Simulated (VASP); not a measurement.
# Ni3Pt with r2SCAN + rVV10: from relaxation to properties, part 9 of 15

Aim: relax Ni3Pt, then compute properties on the relaxed cell. The start is a computed cell from the Materials Project.

VASP 6.6.1, plane waves and PAW; the level of theory is named at each step.

Still holding for the runs below: The magnetic order is the lowest of the few collinear ones that converged above; longer or canted patterns were not tried. The k-mesh is coarse for a metal.

So far, largest spin moment in the PAW sphere (μB): step 2 (magnetic order: ferromagnetic) 0.877; step 4 (magnetic order: antiferromagnetic, q = (0, 0, 1/2)) 0.736; step 5 (magnetic order: antiferromagnetic, q = (1/2, 1/2, 1/2)) 0.583; step 6 (magnetic order: antiferromagnetic, q = (1/2, 1/2, 0)) 0.708; step 8 (relaxing cell and atoms (r2SCAN + rVV10)) 0.874.

## 10. Bands along the symmetry lines (r2SCAN + rVV10)

Level of this step: r2SCAN with rVV10, spin-polarised from a ferromagnetic start; plane waves and PAW (Ni, Pt) (VASP).

The mesh alone shows little of the dispersion and can miss band extrema, so KPOINTS_OPT adds a path through the symmetry points after the self-consistent cycle.

INCAR

```
SYSTEM = Ni3Pt
PREC = Accurate
ENCUT = 400
EDIFF = 1E-06
NELM = 100
ISMEAR = 1
SIGMA = 0.2
LREAL = .FALSE.
ALGO = Normal
METAGGA = R2SCAN
LUSE_VDW = .TRUE.
IVDW_NL = 2
BPARAM = 11.95
CPARAM = 0.0093
LASPH = .TRUE.
NBANDS = 38
ISPIN = 2
MAGMOM = 0.874 0.874 0.874 0.339
LMAXMIX = 4
LORBIT = 11
LWAVE = .FALSE.
LCHARG = .FALSE.
KPAR = 8
```

POSCAR

```
Ni3Pt
1.0
    3.6126604685      0.0000000000      0.0000000000
    0.0000000000      3.6126604685      0.0000000000
    0.0000000000      0.0000000000      3.6126604685
Ni Pt
3 1
Direct
    0.5000000000      0.0000000000      0.5000000000
    0.0000000000      0.5000000000      0.5000000000
    0.5000000000      0.5000000000      0.0000000000
    0.0000000000      0.0000000000      0.0000000000
```

KPOINTS

```
Automatic mesh
0
Gamma
6 6 6
0 0 0
```

KPOINTS_OPT

```
Line mode
16
Line-mode
Reciprocal
  0.00000000   0.00000000   0.00000000 GAMMA
  0.00000000   0.50000000   0.00000000 X

  0.00000000   0.50000000   0.00000000 X
  0.50000000   0.50000000   0.00000000 M

  0.50000000   0.50000000   0.00000000 M
  0.00000000   0.00000000   0.00000000 GAMMA

  0.00000000   0.00000000   0.00000000 GAMMA
  0.50000000   0.50000000   0.50000000 R

  0.50000000   0.50000000   0.50000000 R
  0.00000000   0.50000000   0.00000000 X

  0.50000000   0.50000000   0.00000000 M
  0.50000000   0.50000000   0.50000000 R
```

PAW data sets: Ni and Pt (PBE family, release 64).

Run with:

```
> mpirun -np 8 vasp_std
```

Output:

```text
[... set-up lines as in an earlier step ...]
 entering main loop
       N       E                     dE             d eps       ncg     rms          rms(c)
Total rVV10 correction in eV:      0.9580464    45.9826634
Total rVV10 correction in eV:      0.9580464    45.9826634
Total rVV10 correction in eV:      0.9580464    45.9826634
Total rVV10 correction in eV:      0.9580464    45.9826634
Total rVV10 correction in eV:      0.9580464    45.9826634
Total rVV10 correction in eV:      0.9580464    45.9826634
Total rVV10 correction in eV:      0.9580464    45.9826634
Total rVV10 correction in eV:      0.9580464    45.9826634
DAV:   1     0.190321666724E+03    0.19032E+03   -0.14254E+04  3206   0.119E+03
DAV:   2    -0.760645164772E+02   -0.26639E+03   -0.24469E+03  3076   0.276E+02
DAV:   3    -0.965674014817E+02   -0.20503E+02   -0.19421E+02  3384   0.865E+01
DAV:   4    -0.969833683675E+02   -0.41597E+00   -0.41522E+00  3450   0.124E+01
DAV:   5    -0.969989361112E+02   -0.15568E-01   -0.15566E-01  3960   0.211E+00    0.237E+01
Total rVV10 correction in eV:      0.8743567    45.9826664
Total rVV10 correction in eV:      0.8743567    45.9826664
Total rVV10 correction in eV:      0.8743567    45.9826664
Total rVV10 correction in eV:      0.8743567    45.9826664
Total rVV10 correction in eV:      0.8743567    45.9826664
Total rVV10 correction in eV:      0.8743567    45.9826664
Total rVV10 correction in eV:      0.8743567    45.9826664
Total rVV10 correction in eV:      0.8743567    45.9826664
DAV:   6    -0.906579413892E+02    0.63410E+01   -0.23192E+01  3710   0.847E+01    0.247E+01
Total rVV10 correction in eV:      0.8918107    45.9826670
Total rVV10 correction in eV:      0.8918107    45.9826670
Total rVV10 correction in eV:      0.8918107    45.9826670
Total rVV10 correction in eV:      0.8918107    45.9826670
Total rVV10 correction in eV:      0.8918107    45.9826670
Total rVV10 correction in eV:      0.8918107    45.9826670
Total rVV10 correction in eV:      0.8918107    45.9826670
Total rVV10 correction in eV:      0.8918107    45.9826670
DAV:   7    -0.870582997327E+02    0.35996E+01   -0.20576E+01  3854   0.597E+01    0.872E+00
Total rVV10 correction in eV:      0.8909881    45.9826666
Total rVV10 correction in eV:      0.8909881    45.9826666
Total rVV10 correction in eV:      0.8909881    45.9826666
Total rVV10 correction in eV:      0.8909881    45.9826666
Total rVV10 correction in eV:      0.8909881    45.9826666
Total rVV10 correction in eV:      0.8909881    45.9826666
Total rVV10 correction in eV:      0.8909881    45.9826666
Total rVV10 correction in eV:      0.8909881    45.9826666
DAV:   8    -0.868644902192E+02    0.19381E+00   -0.46164E-01  4166   0.776E+00    0.425E+00
Total rVV10 correction in eV:      0.8868199    45.9826667
Total rVV10 correction in eV:      0.8868199    45.9826667
Total rVV10 correction in eV:      0.8868199    45.9826667
Total rVV10 correction in eV:      0.8868199    45.9826667
Total rVV10 correction in eV:      0.8868199    45.9826667
Total rVV10 correction in eV:      0.8868199    45.9826667
Total rVV10 correction in eV:      0.8868199    45.9826667
Total rVV10 correction in eV:      0.8868199    45.9826667
DAV:   9    -0.868298008968E+02    0.34689E-01   -0.15908E-01  4382   0.550E+00    0.127E+00
Total rVV10 correction in eV:      0.8845783    45.9826667
Total rVV10 correction in eV:      0.8845783    45.9826667
Total rVV10 correction in eV:      0.8845783    45.9826667
Total rVV10 correction in eV:      0.8845783    45.9826667
Total rVV10 correction in eV:      0.8845783    45.9826667
Total rVV10 correction in eV:      0.8845783    45.9826667
Total rVV10 correction in eV:      0.8845783    45.9826667
Total rVV10 correction in eV:      0.8845783    45.9826667
DAV:  10    -0.868303353041E+02   -0.53441E-03   -0.34524E-02  3370   0.141E+00    0.547E-01
Total rVV10 correction in eV:      0.8826409    45.9826667
Total rVV10 correction in eV:      0.8826409    45.9826667
Total rVV10 correction in eV:      0.8826409    45.9826667
Total rVV10 correction in eV:      0.8826409    45.9826667
Total rVV10 correction in eV:      0.8826409    45.9826667
Total rVV10 correction in eV:      0.8826409    45.9826667
Total rVV10 correction in eV:      0.8826409    45.9826667
Total rVV10 correction in eV:      0.8826409    45.9826667
DAV:  11    -0.868299570875E+02    0.37822E-03   -0.51980E-03  3584   0.606E-01    0.202E-01
Total rVV10 correction in eV:      0.8818261    45.9826667
Total rVV10 correction in eV:      0.8818261    45.9826667
Total rVV10 correction in eV:      0.8818261    45.9826667
Total rVV10 correction in eV:      0.8818261    45.9826667
Total rVV10 correction in eV:      0.8818261    45.9826667
Total rVV10 correction in eV:      0.8818261    45.9826667
Total rVV10 correction in eV:      0.8818261    45.9826667
Total rVV10 correction in eV:      0.8818261    45.9826667
DAV:  12    -0.868304719128E+02   -0.51483E-03   -0.77882E-04  3886   0.326E-01    0.121E-01
Total rVV10 correction in eV:      0.8819500    45.9826668
Total rVV10 correction in eV:      0.8819500    45.9826668
Total rVV10 correction in eV:      0.8819500    45.9826668
Total rVV10 correction in eV:      0.8819500    45.9826668
Total rVV10 correction in eV:      0.8819500    45.9826668
Total rVV10 correction in eV:      0.8819500    45.9826668
Total rVV10 correction in eV:      0.8819500    45.9826668
Total rVV10 correction in eV:      0.8819500    45.9826668
DAV:  13    -0.868304684454E+02    0.34674E-05   -0.10617E-04  3510   0.908E-02    0.697E-02
Total rVV10 correction in eV:      0.8820925    45.9826668
Total rVV10 correction in eV:      0.8820925    45.9826668
Total rVV10 correction in eV:      0.8820925    45.9826668
Total rVV10 correction in eV:      0.8820925    45.9826668
Total rVV10 correction in eV:      0.8820925    45.9826668
Total rVV10 correction in eV:      0.8820925    45.9826668
Total rVV10 correction in eV:      0.8820925    45.9826668
Total rVV10 correction in eV:      0.8820925    45.9826668
DAV:  14    -0.868304880366E+02   -0.19591E-04   -0.43768E-05  3700   0.580E-02    0.225E-02
Total rVV10 correction in eV:      0.8821489    45.9826668
Total rVV10 correction in eV:      0.8821489    45.9826668
Total rVV10 correction in eV:      0.8821489    45.9826668
Total rVV10 correction in eV:      0.8821489    45.9826668
Total rVV10 correction in eV:      0.8821489    45.9826668
Total rVV10 correction in eV:      0.8821489    45.9826668
Total rVV10 correction in eV:      0.8821489    45.9826668
Total rVV10 correction in eV:      0.8821489    45.9826668
DAV:  15    -0.868304977533E+02   -0.97167E-05   -0.11712E-05  3744   0.295E-02    0.699E-03
Total rVV10 correction in eV:      0.8821537    45.9826668
Total rVV10 correction in eV:      0.8821537    45.9826668
Total rVV10 correction in eV:      0.8821537    45.9826668
Total rVV10 correction in eV:      0.8821537    45.9826668
Total rVV10 correction in eV:      0.8821537    45.9826668
Total rVV10 correction in eV:      0.8821537    45.9826668
Total rVV10 correction in eV:      0.8821537    45.9826668
Total rVV10 correction in eV:      0.8821537    45.9826668
DAV:  16    -0.868304987920E+02   -0.10387E-05   -0.25106E-06  2968   0.116E-02    0.361E-03
Total rVV10 correction in eV:      0.8821623    45.9826668
Total rVV10 correction in eV:      0.8821623    45.9826668
Total rVV10 correction in eV:      0.8821623    45.9826668
Total rVV10 correction in eV:      0.8821623    45.9826668
Total rVV10 correction in eV:      0.8821623    45.9826668
Total rVV10 correction in eV:      0.8821623    45.9826668
Total rVV10 correction in eV:      0.8821623    45.9826668
Total rVV10 correction in eV:      0.8821623    45.9826668
DAV:  17    -0.868304996967E+02   -0.90469E-06   -0.35286E-07  1710   0.585E-03
Total rVV10 correction in eV:      0.8821518    45.9826668
Total rVV10 correction in eV:      0.8821518    45.9826668
Total rVV10 correction in eV:      0.8821518    45.9826668
Total rVV10 correction in eV:      0.8821518    45.9826668
Total rVV10 correction in eV:      0.8821518    45.9826668
Total rVV10 correction in eV:      0.8821518    45.9826668
Total rVV10 correction in eV:      0.8821518    45.9826668
Total rVV10 correction in eV:      0.8821518    45.9826668
Total rVV10 correction in eV:      0.8821581    45.9826668
Total rVV10 correction in eV:      0.8821581    45.9826668
Total rVV10 correction in eV:      0.8821581    45.9826668
Total rVV10 correction in eV:      0.8821581    45.9826668
Total rVV10 correction in eV:      0.8821581    45.9826668
Total rVV10 correction in eV:      0.8821581    45.9826668
Total rVV10 correction in eV:      0.8821581    45.9826668
Total rVV10 correction in eV:      0.8821581    45.9826668
   1 F= -.86830500E+02 E0= -.86832468E+02  d E =0.590397E-02  mag=     2.8929
 Start KPOINTS_OPT (optional k-point list driver)
k-point batch [1-20\96]
       N       E                     dE             ncg
DAV:   1     0.115134544762E+05    0.23275E+03     3184
DAV:   2     0.613775028086E+04   -0.53757E+04     3058
DAV:   3     0.571895496524E+04   -0.41880E+03     3292
DAV:   4     0.571001706965E+04   -0.89379E+01     3428
DAV:   5     0.570966988769E+04   -0.34718E+00     4252
DAV:   6     0.570966138800E+04   -0.84997E-02     3766
DAV:   7     0.570966112808E+04   -0.25992E-03     4362
DAV:   8     0.570966112642E+04   -0.16582E-05     2548
DAV:   9     0.570966112633E+04   -0.87573E-07     2126
[...]
k-point batch [81-96\96]
       N       E                     dE             ncg
DAV:   1     0.131242975859E+05   -0.13226E+05     2534
DAV:   2     0.889323811460E+04   -0.42311E+04     2432
DAV:   3     0.856203956638E+04   -0.33120E+03     2826
DAV:   4     0.855513112881E+04   -0.69084E+01     2864
DAV:   5     0.855484576699E+04   -0.28536E+00     3342
DAV:   6     0.855483944525E+04   -0.63217E-02     3156
DAV:   7     0.855483933662E+04   -0.10862E-03     3366
DAV:   8     0.855483933615E+04   -0.46933E-06     2162
```

Run time: 3.2 min. Hardware: 8 MPI ranks of AMD EPYC 7R43, shared host; peak memory 1.8 GiB; 26 min of CPU time.

From OUTCAR (step 10):

```text
   k-points           NKPTS =     20   k-points in BZ     NKDIM =     20   number of bands    NBANDS=     38

   NELECT =      40.0000    total number of electrons

 E-fermi :  10.0636

 spin component 1
 k-point     1 :       0.0000    0.0000    0.0000
  band No.  band energies     occupation
    ...
     17       9.4272      1.00003
     18       9.4272      1.00003
     19       9.7489      1.02431
     20       9.7489      1.02431
     21       9.7489      1.02431
     22      12.3561     -0.00000
     23      12.3561     -0.00000
     24      12.3561     -0.00000
     25      18.4775      0.00000
     26      20.8608      0.00000
    ...

 k-point     2 :       0.1667    0.0000    0.0000
  band No.  band energies     occupation
    ...
     17       9.1255      1.00000
     18       9.1255      1.00000
     19       9.1938      1.00000
     20       9.2911      1.00000
     21       9.7379      1.02176
     22      10.8289     -0.00000
     23      13.5358     -0.00000
     24      13.5358     -0.00000
     25      19.1088      0.00000
     26      20.5494      0.00000
    ...

  Total       -0.0308834     -0.0308834     -0.0308834     -0.0000000      0.0000000      0.0000000
  in kB       -1.0494333     -1.0494333     -1.0494333     -0.0000000      0.0000000      0.0000000
  external PRESSURE =      -1.0494333 kB  Pullay stress =       0.0000000 kB

  FREE ENERGIE OF THE ION-ELECTRON SYSTEM (eV)
  ---------------------------------------------------
  free  energy   TOTEN  =       -86.8304996967 eV

  energy  without entropy=      -86.8364036670  energy(sigma->0) =      -86.83246769

[... 10 parts as in an earlier step ...]

[... 13 further parts left out ...]
```

Spin-orbit coupling is off here; with elements this heavy it splits and shifts levels by tenths of an eV or more.

Numbers from this step:

```yaml
bands: 38
pressure: -0.1049 GPa
```

Spin up. Electronic bands along the path, in eV, zero at the Fermi level; # counts the bands kept:

| point | #18 | #19 | #20 | #21 | #22 | #23 | #24 | #25 |
| --- | --- | --- | --- | --- | --- | --- | --- | --- |
| Γ | -0.64 | -0.31 | -0.31 | -0.31 | 2.29 | 2.29 | 2.29 | 8.41 |
| 0.47 of the way | -1.21 | -1.09 | -0.87 | -0.33 | -0.19 | 4.28 | 4.28 | 9.23 |
| X | -1.74 | -1.49 | -1.21 | -1.14 | -0.36 | 7.61 | 7.61 | 8.74 |
| 0.47 of the way | -1.78 | -1.43 | -1.02 | -0.90 | -0.85 | 4.12 | 4.77 | 9.07 |
| M | -2.02 | -1.83 | -1.83 | 0.35 | 0.35 | 0.91 | 2.14 | 10.51 |
| 0.53 of the way | -1.20 | -1.15 | -1.15 | -0.93 | 1.37 | 1.86 | 5.75 | 8.14 |
| Γ | -0.64 | -0.31 | -0.31 | -0.31 | 2.29 | 2.29 | 2.29 | 8.41 |
| 0.47 of the way | -1.68 | -1.23 | -0.76 | -0.76 | 2.55 | 2.55 | 2.60 | 8.57 |
| R | -0.76 | -0.76 | -0.76 | -0.61 | -0.33 | -0.33 | -0.33 | 4.39 |
| 0.47 of the way | -1.13 | -0.99 | -0.94 | -0.83 | -0.75 | 3.22 | 3.56 | 5.75 |
| X | -1.74 | -1.49 | -1.21 | -1.14 | -0.36 | 7.61 | 7.61 | 8.74 |
| jump to M | -2.02 | -1.83 | -1.83 | 0.35 | 0.35 | 0.91 | 2.14 | 10.51 |
| 0.47 of the way | -1.33 | -1.24 | -1.24 | 0.24 | 0.24 | 0.84 | 1.48 | 7.57 |
| R | -0.76 | -0.76 | -0.76 | -0.61 | -0.33 | -0.33 | -0.33 | 4.39 |

Of the projections kept (Ni, Pt), the largest for each band there; the rest of the weight can lie on other orbitals:

| point | #18 | #19 | #20 | #21 | #22 | #23 | #24 | #25 |
| --- | --- | --- | --- | --- | --- | --- | --- | --- |
| Γ | Ni 0.69 | Ni 0.55 | Ni 0.55 | Ni 0.55 | Ni 0.71 | Ni 0.71 | Ni 0.71 | Ni 0.67 |
| X | Ni 0.69 | Ni 1.00 | Ni 1.00 | Ni 0.72 | Ni 0.58 | Ni 0.65 | Ni 0.65 | Ni 0.79 |
| M | Ni 1.00 | Ni 0.71 | Ni 0.71 | Ni 0.91 | Ni 0.91 | Ni 0.54 | Ni 0.58 | Ni 1.00 |
| Γ | Ni 0.69 | Ni 0.55 | Ni 0.55 | Ni 0.55 | Ni 0.71 | Ni 0.71 | Ni 0.71 | Ni 0.67 |
| R | Ni 0.77 | Ni 0.77 | Ni 0.77 | Ni 1.00 | Ni 0.59 | Ni 0.59 | Ni 0.59 | Pt 0.51 |
| X | Ni 0.69 | Ni 1.00 | Ni 1.00 | Ni 0.72 | Ni 0.58 | Ni 0.65 | Ni 0.65 | Ni 0.79 |

Spin down. Electronic bands along the path, in eV, zero at the Fermi level; # counts the bands kept:

| point | #15 | #16 | #17 | #18 | #19 | #20 | #21 | #22 |
| --- | --- | --- | --- | --- | --- | --- | --- | --- |
| Γ | 0.12 | 0.42 | 0.42 | 0.42 | 1.06 | 1.06 | 1.06 | 2.10 |
| 0.47 of the way | -0.60 | -0.39 | -0.12 | -0.11 | 0.24 | 0.24 | 0.42 | 1.05 |
| X | -0.87 | -0.87 | -0.69 | -0.69 | -0.58 | -0.46 | 0.43 | 1.05 |
| 0.47 of the way | -1.04 | -1.03 | -0.83 | -0.69 | 0.12 | 0.16 | 0.23 | 0.38 |
| M | -1.35 | -1.35 | -0.55 | -0.55 | -0.48 | -0.47 | 1.34 | 1.34 |
| 0.53 of the way | -0.77 | -0.66 | -0.47 | -0.43 | 0.12 | 0.28 | 0.49 | 1.91 |
| Γ | 0.12 | 0.42 | 0.42 | 0.42 | 1.06 | 1.06 | 1.06 | 2.10 |
| 0.47 of the way | -1.04 | -1.04 | -0.73 | -0.73 | 0.17 | 0.50 | 0.50 | 3.02 |
| R | -0.48 | -0.48 | 0.06 | 0.06 | 0.06 | 0.35 | 0.35 | 0.35 |
| 0.47 of the way | -1.54 | -1.46 | -0.02 | 0.09 | 0.13 | 0.16 | 0.19 | 0.43 |
| X | -0.87 | -0.87 | -0.69 | -0.69 | -0.58 | -0.46 | 0.43 | 1.05 |
| jump to M | -1.35 | -1.35 | -0.55 | -0.55 | -0.48 | -0.47 | 1.34 | 1.34 |
| 0.47 of the way | -1.65 | -1.65 | -0.20 | -0.10 | -0.10 | 0.06 | 1.11 | 1.11 |
| R | -0.48 | -0.48 | 0.06 | 0.06 | 0.06 | 0.35 | 0.35 | 0.35 |

Of the projections kept (Ni, Pt), the largest for each band there; the rest of the weight can lie on other orbitals:

| point | #15 | #16 | #17 | #18 | #19 | #20 | #21 | #22 |
| --- | --- | --- | --- | --- | --- | --- | --- | --- |
| Γ | Ni 0.75 | Ni 1.00 | Ni 1.00 | Ni 1.00 | Ni 0.66 | Ni 0.66 | Ni 0.66 | Ni 0.71 |
| X | Ni 0.83 | Ni 0.83 | Ni 0.99 | Ni 0.99 | Ni 1.00 | Ni 0.74 | Ni 1.00 | Ni 0.68 |
| M | Ni 1.00 | Ni 1.00 | Ni 0.79 | Ni 0.79 | Ni 1.00 | Ni 1.00 | Ni 0.93 | Ni 0.93 |
| Γ | Ni 0.75 | Ni 1.00 | Ni 1.00 | Ni 1.00 | Ni 0.66 | Ni 0.66 | Ni 0.66 | Ni 0.71 |
| R | Ni 0.59 | Ni 0.59 | Ni 1.00 | Ni 1.00 | Ni 1.00 | Ni 0.77 | Ni 0.77 | Ni 0.77 |
| X | Ni 0.83 | Ni 0.83 | Ni 0.99 | Ni 0.99 | Ni 1.00 | Ni 0.74 | Ni 1.00 | Ni 0.68 |

There is no gap at this level.

(Continued in part 10 of 15.)

[Lines on the potential files, build, host, timing and source positions are cut from VASP's logs without a mark.]

[Logs are printed without paths, hosts, clocks, repeated set-up lines and the standing remarks that a program may print on its own settings, such as how far it seeks lower states.]

[Hosts, paths, dates, database ids (printed as entryN), source tags and the programs' standing remarks are cut or masked in the printed files.]

[A measured line is paired with the nearest computed mode of its activity, which favours agreement.]

[In band tables of VASP the shares of atoms and orbitals are scaled to a sum of 1 inside the atoms' spheres.]
